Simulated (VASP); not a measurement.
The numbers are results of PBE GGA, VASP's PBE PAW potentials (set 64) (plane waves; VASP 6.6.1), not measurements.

A VASP calculation is set up with these files.

POSCAR:
```
Hf3N4
1.0
 -3.4166430000   3.4166430000   3.4166430000
  3.4166430000  -3.4166430000   3.4166430000
  3.4166430000   3.4166430000  -3.4166430000
Hf N
6 8
Cart
 -1.7083215000   2.5624822500   3.4166430000
  0.8541607500   3.4166430000   1.7083215000
  1.7083215000   0.8541607500   3.4166430000
  2.5624822500   3.4166430000  -1.7083215000
  3.4166430000  -1.7083215000   2.5624822500
  3.4166430000   1.7083215000   0.8541607500
  0.4566685034   3.8733115034  -0.4566685034
  2.1649900034   1.2516529966  -1.2516529966
  2.9599744966   2.9599744966   2.9599744966
  1.2516529966  -1.2516529966   2.1649900034
  3.8733115034  -0.4566685034   0.4566685034
 -1.2516529966   2.1649900034   1.2516529966
 -0.4566685034   0.4566685034   3.8733115034
  1.2516529966   1.2516529966   1.2516529966
```

### KPOINTS
```
K-points
0
gamma
5 5 5
```

INCAR:
```
SYSTEM = Hf3N4
PREC = Accurate; ENCUT = 400; LREAL = Auto
LASPH = .True.
EDIFF = 1E-6; NELM = 100; ALGO = Normal
LMAXMIX = 6
ISMEAR = 0; SIGMA = 0.02
GGA = PE
ISIF = 2
LWAVE = .False.; LCHARG = .False.
```

POTCAR, in this order: Hf_pv N (PBE.64 set). Program: vasp_std.

The run wrote:

**OSZICAR**
```
       N       E                     dE             d eps       ncg     rms          rms(c)
DAV:   1     0.493566552024E+03    0.49357E+03   -0.47885E+04  1200   0.136E+03
DAV:   2    -0.141530320698E+03   -0.63510E+03   -0.61615E+03  1536   0.372E+02
DAV:   3    -0.174812343231E+03   -0.33282E+02   -0.33075E+02  1424   0.741E+01
DAV:   4    -0.175329881477E+03   -0.51754E+00   -0.51608E+00  1416   0.103E+01
DAV:   5    -0.175341920672E+03   -0.12039E-01   -0.12023E-01  1424   0.126E+00    0.115E+02
DAV:   6    -0.149170489493E+03    0.26171E+02   -0.17039E+02  1284   0.382E+01    0.997E+01
DAV:   7    -0.148451142205E+03    0.71935E+00   -0.11397E+01  1368   0.135E+01    0.652E+01
DAV:   8    -0.148358106217E+03    0.93036E-01   -0.10412E+00  1324   0.484E+00    0.195E+01
DAV:   9    -0.148282854849E+03    0.75251E-01   -0.37056E-01  1424   0.222E+00    0.492E+00
DAV:  10    -0.148281083411E+03    0.17714E-02   -0.13925E-02  1380   0.537E-01    0.161E-01
DAV:  11    -0.148281159943E+03   -0.76532E-04   -0.15525E-03  1432   0.154E-01    0.252E-01
DAV:  12    -0.148281142546E+03    0.17398E-04   -0.99067E-05  1452   0.408E-02    0.876E-02
DAV:  13    -0.148281142249E+03    0.29695E-06   -0.81773E-06  1416   0.128E-02
   1 F= -.14828114E+03 E0= -.14828114E+03  d E =-.785679E-26
```

File OUTCAR:
```
------------------------ aborting loop because EDIFF is reached ----------------------------------------
  FORCE on cell =-STRESS in cart. coord.  units (eV):
  Direction    XX          YY          ZZ          XY          YZ          ZX
  --------------------------------------------------------------------------------------
  Total      -16.9927331    -16.9927331    -16.9927331      0.0000000     -0.0000000     -0.0000000
  in kB     -170.6534296   -170.6534296   -170.6534296      0.0000000     -0.0000000     -0.0000000
  external PRESSURE =    -170.6534296 kB  Pullay stress =       0.0000000 kB
  volume of cell :      159.54
      direct lattice vectors                 reciprocal lattice vectors
    -3.416643000  3.416643000  3.416643000     0.000000000  0.146342477  0.146342477
     3.416643000 -3.416643000  3.416643000     0.146342477  0.000000000  0.146342477
     3.416643000  3.416643000 -3.416643000     0.146342477  0.146342477  0.000000000
 POSITION                                       TOTAL-FORCE (eV/Angst)
 -----------------------------------------------------------------------------------
     -1.70832      2.56248      3.41664         0.000000      0.000000      0.000000
      0.85416      3.41664      1.70832         0.000000      0.000000      0.000000
      1.70832      0.85416      3.41664         0.000000      0.000000      0.000000
      2.56248      3.41664     -1.70832         0.000000      0.000000      0.000000
      3.41664     -1.70832      2.56248         0.000000      0.000000      0.000000
      3.41664      1.70832      0.85416         0.000000      0.000000      0.000000
      0.45667      3.87331     -0.45667        -0.172239     -0.172239      0.172239
      2.16499      1.25165     -1.25165        -0.172239      0.172239     -0.172239
      2.95997      2.95997      2.95997         0.172239      0.172239      0.172239
      1.25165     -1.25165      2.16499         0.172239     -0.172239     -0.172239
      3.87331     -0.45667      0.45667        -0.172239      0.172239     -0.172239
     -1.25165      2.16499      1.25165        -0.172239     -0.172239      0.172239
     -0.45667      0.45667      3.87331         0.172239     -0.172239     -0.172239
      1.25165      1.25165      1.25165         0.172239      0.172239      0.172239
 -----------------------------------------------------------------------------------
    total drift:                                0.000001      0.000001      0.000002
  FREE ENERGIE OF THE ION-ELECTRON SYSTEM (eV)
  ---------------------------------------------------
  free  energy   TOTEN  =      -148.2811422490 eV

  energy  without entropy=     -148.2811422490  energy(sigma->0) =     -148.28114225
```
(Selected blocks of OUTCAR.)

File OUTCAR:
```
 val. band max:        6.1877903045   @ k =   0.0000   0.0000   0.0000

 cond. band min:       7.2561596089   @ k =   0.0000   0.0000   0.0000


 Fermi energy:         6.3318655533

 k-point     1 :       0.0000    0.0000    0.0000
  band No.  band energies     occupation
      1     -24.6481      2.00000
      2     -24.6481      2.00000
      3     -24.6481      2.00000
      4     -24.5836      2.00000
      5     -24.5620      2.00000
      6     -24.5620      2.00000
      7     -24.5620      2.00000
      8     -24.2819      2.00000
      9     -24.2819      2.00000
     10     -24.2566      2.00000
     11     -24.2566      2.00000
     12     -24.2566      2.00000
     13     -24.1043      2.00000
     14     -24.1043      2.00000
     15     -24.1043      2.00000
     16     -24.0680      2.00000
     17     -24.0680      2.00000
     18     -24.0680      2.00000
     19      -9.4459      2.00000
     20      -7.9030      2.00000
     21      -6.7505      2.00000
     22      -6.7505      2.00000
     23      -6.7505      2.00000
     24      -6.6277      2.00000
     25      -6.6277      2.00000
     26      -6.6277      2.00000
     27       0.1606      2.00000
     28       0.1606      2.00000
     29       0.1606      2.00000
     30       0.2424      2.00000
     31       0.2424      2.00000
     32       1.5779      2.00000
     33       1.5779      2.00000
     34       1.6385      2.00000
     35       2.9988      2.00000
     36       2.9988      2.00000
     37       2.9988      2.00000
     38       3.5346      2.00000
     39       3.5346      2.00000
     40       3.5346      2.00000
     41       3.7423      2.00000
     42       4.6154      2.00000
     43       4.6154      2.00000
     44       4.6154      2.00000
     45       4.8860      2.00000
     46       4.8860      2.00000
     47       4.8860      2.00000
     48       6.1878      2.00000
     49       6.1878      2.00000
     50       6.1878      2.00000
     51       7.2562      0.00000
...
```

At this cut-off the stress carries a Pulay error, which pulls relaxed volumes low. Unless said otherwise, spin-orbit coupling is left out, though it shifts the bands of the heavy elements here.

The structure comes from a computed database's Hf3N4 entry, a phase known from measurement. The cell was not relaxed at this level.
